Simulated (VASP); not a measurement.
**CdO (space group Fm-3m): computed properties**

Calculation: r2SCAN+rVV10, VASP's PBE PAW potentials (set 64) (plane waves; VASP).

For CdO, the space group is Fm-3m (225) and the cell is a = b = c = 4.7081 Å, α = β = γ = 90.00°. The volume per atom is 13.04 Å^3/atom. The band gap (over mesh and band path) comes out as 0.02 eV and the smallest direct gap (over mesh and band path) is 1.36 eV. The band-edge character comes out as indirect, L to Γ and the density is 8.17 g/cm³.

```xyz
2
Lattice="0.0000 2.3540 2.3540 2.3540 0.0000 2.3540 2.3540 2.3540 0.0000" Properties=species:S:1:pos:R:3 pbc="T T T"
Cd     0.0000     0.0000     0.0000
O      2.3540     2.3540     2.3540
```

The structure comes from a measured CdO entry (Fm-3m) of the Crystallography Open Database, whose conditions weren't checked. It was relaxed first. Symmetry was kept, so distortions that lower it aren't found.
